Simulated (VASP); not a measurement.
Here is a VASP 6.6.1 calculation.

INCAR

```
SYSTEM = GdBe3P
ALGO = Normal ; EDIFF = 1E-6
ENCUT = 520 ; GGA = PE
ISIF = 2 ; ISMEAR = 0
ISPIN = 2 ; LASPH = .TRUE.
LCHARG = .FALSE. ; LMAXMIX = 6
LORBIT = 11 ; LREAL = .FALSE.
LWAVE = .FALSE. ; MAGMOM = 7.83 0.16 0.16 0.16 0
NBANDS = 26 ; NELM = 150
PREC = Accurate ; SIGMA = 0.1
```

File KPOINTS:

```
k-points
0
G
  8 8 8
  0 0 0
```

Contents of POSCAR:

```
GdBe3P
1.0
    4.8585378869      0.0000000000      0.0000000000
    0.0000000000      4.8585378869      0.0000000000
    0.0000000000      0.0000000000      4.8585378869
Gd Be P
1 3 1
Direct
    0.5000000000      0.5000000000      0.5000000000
    0.5000000000      0.5000000000      0.0000000000
    0.0000000000      0.5000000000      0.5000000000
    0.5000000000      0.0000000000      0.5000000000
    0.0000000000      0.0000000000      0.0000000000
```

Potentials or basis: VASP PAW PBE potentials, release 64 (Gd, Be, P).

Launch:

```console
$ cat potpaw_PBE.64/Gd/POTCAR potpaw_PBE.64/Be/POTCAR potpaw_PBE.64/P/POTCAR > POTCAR
$ mpirun -np 1 vasp_std > vasp.out
```

Estimate the site moments.

Gd +7.17; Be +0.10; P -0.05 μB.

What does it give for the net moment?

8.11 μB per cell.

Caveat: a cell with one magnetic atom can't hold antiferromagnetic order, which such compounds often take. The state reached can hang on the start; a lower one may exist.

Time and hardware: the PBE single point behind this (5 atoms in its input) took 5.5 min of wall time on one MPI rank of Intel Xeon Platinum 8488C (Sapphire Rapids). The host was shared with other jobs.
